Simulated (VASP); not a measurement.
All values below come from r2SCAN+rVV10, VASP's PBE PAW potentials (set 64) (plane waves; VASP).

A VASP calculation is set up with these files.

**KPOINTS**
```
K-points
0
gamma
 9 9 9
0 0 0
```

**INCAR**
```
SYSTEM = EuO
PREC = Accurate
ENCUT = 520
EDIFF = 1E-7
NELM = 100
ALGO = Normal
LREAL = .FALSE.
LASPH = .TRUE.
ISMEAR = 0
SIGMA = 0.05
METAGGA = R2SCAN
LUSE_VDW = .TRUE.
BPARAM = 11.95
CPARAM = 0.0093
LMIXTAU = .TRUE.
LMAXMIX = 6
LWAVE = .FALSE.
LCHARG = .FALSE.
ISIF = 2
```

File POSCAR:
```
EuO
1.0
  0.0000000000   2.4087820095   2.4087820095
  2.4087820095   0.0000000000   2.4087820095
  2.4087820095   2.4087820095   0.0000000000
Eu O
1 1
direct
  0.0000000000   0.0000000000   0.0000000000
  0.5000000000   0.5000000000   0.5000000000
```

POTCAR, in this order: Eu_2 O (PBE.64 set). Program: vasp_std.

What VASP printed:

**OSZICAR**
```
       N       E                     dE             d eps       ncg     rms          rms(c)
DAV:   1     0.701845190593E+02    0.70185E+02   -0.64524E+03   802   0.127E+03
DAV:   2    -0.362794967950E+02   -0.10646E+03   -0.99999E+02  1127   0.348E+02
DAV:   3    -0.441990793741E+02   -0.79196E+01   -0.78086E+01  1211   0.977E+01
DAV:   4    -0.443129733567E+02   -0.11389E+00   -0.11367E+00  1270   0.104E+01
DAV:   5    -0.443134426319E+02   -0.46928E-03   -0.46910E-03  1115   0.564E-01    0.220E+01
DAV:   6    -0.396413584121E+02    0.46721E+01   -0.75166E+00  1199   0.299E+01    0.183E+01
DAV:   7    -0.396819863444E+02   -0.40628E-01   -0.45342E-01  1140   0.824E+00    0.108E+01
DAV:   8    -0.404000071733E+02   -0.71802E+00   -0.71360E-01  1000   0.112E+01    0.137E+00
DAV:   9    -0.397611932668E+02    0.63881E+00   -0.30537E-01  1152   0.808E+00    0.562E-01
DAV:  10    -0.398263735649E+02   -0.65180E-01   -0.11347E-01  1194   0.366E+00    0.799E-01
DAV:  11    -0.398022161772E+02    0.24157E-01   -0.53848E-02  1154   0.259E+00    0.343E-01
DAV:  12    -0.397971621549E+02    0.50540E-02   -0.79471E-03  1131   0.103E+00    0.857E-02
DAV:  13    -0.397983249000E+02   -0.11627E-02   -0.66371E-04   923   0.372E-01    0.855E-02
DAV:  14    -0.397987115983E+02   -0.38670E-03   -0.22663E-04  1134   0.159E-01    0.330E-02
DAV:  15    -0.397987373578E+02   -0.25760E-04   -0.85134E-05  1129   0.944E-02    0.641E-03
DAV:  16    -0.397987392750E+02   -0.19172E-05   -0.64534E-06  1146   0.295E-02    0.277E-03
DAV:  17    -0.397987395981E+02   -0.32310E-06   -0.15477E-07   763   0.513E-03    0.285E-03
DAV:  18    -0.397987421742E+02   -0.25760E-05   -0.15062E-07   541   0.497E-03    0.153E-03
DAV:  19    -0.397987414306E+02    0.74362E-06   -0.82065E-08   441   0.526E-03    0.622E-04
DAV:  20    -0.397987415475E+02   -0.11692E-06   -0.40855E-08   421   0.338E-03    0.205E-04
DAV:  21    -0.397987415506E+02   -0.31048E-08   -0.37249E-08   421   0.332E-03
   1 F= -.39798742E+02 E0= -.39798742E+02  d E =-.244241E-15
```

File OUTCAR:
```
------------------------ aborting loop because EDIFF is reached ----------------------------------------
  FORCE on cell =-STRESS in cart. coord.  units (eV):
  Direction    XX          YY          ZZ          XY          YZ          ZX
  --------------------------------------------------------------------------------------
  Total        1.6073663      1.6073663      1.6073663     -0.0000000     -0.0000000      0.0000000
  in kB       92.1303978     92.1303978     92.1303978     -0.0000000     -0.0000000      0.0000000
  external PRESSURE =      92.1303978 kB  Pullay stress =       0.0000000 kB
  volume of cell :       27.95
      direct lattice vectors                 reciprocal lattice vectors
     0.000000000  2.408782009  2.408782009    -0.207573785  0.207573785  0.207573785
     2.408782009  0.000000000  2.408782009     0.207573785 -0.207573785  0.207573785
     2.408782009  2.408782009  0.000000000     0.207573785  0.207573785 -0.207573785
 POSITION                                       TOTAL-FORCE (eV/Angst)
 -----------------------------------------------------------------------------------
      0.00000      0.00000      0.00000         0.000000     -0.000000     -0.000000
      2.40878      2.40878      2.40878        -0.000000      0.000000      0.000000
 -----------------------------------------------------------------------------------
    total drift:                                0.000000      0.000000      0.000000
  FREE ENERGIE OF THE ION-ELECTRON SYSTEM (eV)
  ---------------------------------------------------
  free  energy   TOTEN  =       -39.7987415506 eV

  energy  without entropy=      -39.7987415506  energy(sigma->0) =      -39.79874155
```
(Selected blocks of OUTCAR.)

**OUTCAR**
```
 val. band max:        1.8043742547   @ k =  -0.4444   0.4444   0.0000

 cond. band min:       4.7204458736   @ k =   0.4444   0.4444   0.0000


 Fermi energy:         2.0702389357

 k-point     1 :       0.0000    0.0000    0.0000
  band No.  band energies     occupation
      1     -14.8481      2.00000
      2     -12.6457      2.00000
      3     -12.6457      2.00000
      4     -12.6457      2.00000
      5       1.6015      2.00000
      6       1.6015      2.00000
      7       1.6015      2.00000
      8       7.6639      0.00000
      9       8.3669      0.00000
     10       8.3669      0.00000
     11       8.3669      0.00000

 k-point     2 :       0.1111    0.0000    0.0000
  band No.  band energies     occupation
      1     -15.2452      2.00000
      2     -12.6615      2.00000
      3     -12.6615      2.00000
      4     -12.3208      2.00000
      5       1.1705      2.00000
      6       1.3416      2.00000
      7       1.3416      2.00000
      8       8.2366      0.00000
      9       8.3403      0.00000
     10       8.6947      0.00000
     11       8.6947      0.00000

 k-point     3 :       0.2222    0.0000    0.0000
  band No.  band energies     occupation
      1     -15.9856      2.00000
      2     -12.7008      2.00000
      3     -12.7008      2.00000
      4     -11.7625      2.00000
      5       0.2725      2.00000
      6       0.7612      2.00000
      7       0.7612      2.00000
      8       8.2561      0.00000
      9       9.6136      0.00000
     10       9.6137      0.00000
     11       9.8948      0.00000

 k-point     4 :       0.3333    0.0000    0.0000
  band No.  band energies     occupation
      1     -16.6339      2.00000
      2     -12.7440      2.00000
      3     -12.7440      2.00000
      4     -11.3180      2.00000
      5      -0.5668      2.00000
      6       0.1972      2.00000
      7       0.1972      2.00000
      8       8.6939      0.00000
      9      10.8865      0.00000
...
```

The 4f electrons are frozen in the core of the lanthanide potential, so 4f levels, which can set the real gap, and their magnetism are missing.

The compound is EuO in the rock salt structure. This cell is one point of a volume scan, at 0.94 of the reference volume.
